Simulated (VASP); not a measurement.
Level of theory: LDA (Ceperley-Alder, Perdew-Zunger), VASP's LDA PAW potentials (set 64) (plane waves; VASP 6.6.1).

Gaps are without spin-orbit coupling. LiCrO2 was run ferromagnetic, though the real material orders antiferromagnetically; its gap is for the ferromagnetic state.

**Question.** Order these relaxed crystals by band gap, smallest first: ZnCdS2, P-4m2 (115); BP, F-43m (216); LiCrO2, R-3m (166); CdI2, P-3m1 (164).

**Answer.** LiCrO2, R-3m (166) (0.33 eV), BP, F-43m (216) (1.15 eV), ZnCdS2, P-4m2 (115) (1.38 eV), CdI2, P-3m1 (164) (2.21 eV)
